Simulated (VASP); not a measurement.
Given:

```xyz
8
Lattice="5.5754 0.0000 0.0000 -2.7877 4.8285 0.0000 0.0000 0.0000 4.4900" Properties=species:S:1:pos:R:3 pbc="T T T"
Mn     2.7877     3.2647     3.3675
Mn     0.0000     1.5637     1.1225
Mn    -1.4335     4.0466     1.1225
Mn     4.2212     0.7819     3.3675
Mn     1.3542     0.7819     3.3675
Mn     1.4335     4.0466     1.1225
Sn     2.7877     1.6095     1.1225
Sn     0.0000     3.2190     3.3675
```

Method: PBEsol GGA, VASP's PBE PAW potentials (set 64) (plane waves; VASP 6.6.1). Run with 300 eV cut-off, 3×3×4 Γ-centred mesh, first-order Methfessel-Paxton smearing of 0.20 eV, potentials Mn_pv Sn_d.

At this cut-off the stress carries a Pulay error, which pulls relaxed volumes low. The run has a spin-polarised start. It ended ferromagnetic (17.7 μB per cell). Other spin orders were not tried in this run. Real Mn3Sn is a non-collinear antiferromagnet, an order not tried here, so the forces and stress are those of the ferromagnetic state, not of the ground state.

Problem. Which forces act on the atoms, in eV/Å?

Solution. 
```
atom      Fx      Fy     Fz
----  ------  ------  -----
Mn1    0.000   0.135  0.000
Mn2    0.000  -0.135  0.000
Mn3   -0.117   0.068  0.000
Mn4    0.117  -0.068  0.000
Mn5   -0.117  -0.068  0.000
Mn6    0.117   0.068  0.000
Sn7    0.000   0.000  0.000
Sn8    0.000   0.000  0.000
```

Problem. Give the stress tensor in GPa (positive for a compressed cell).

Solution. 
```
-7.21   0.00   0.00
 0.00  -7.21   0.00
 0.00   0.00  -8.62
```
The pressure is its mean diagonal, -7.68 GPa.

The structure comes from a computed database's Mn3Sn entry; how it stands against other phases isn't given here. The cell was not relaxed at this level. The k-mesh is coarse (spacing up to 0.43 per Å, 2π included), so the numbers may not be converged in it.
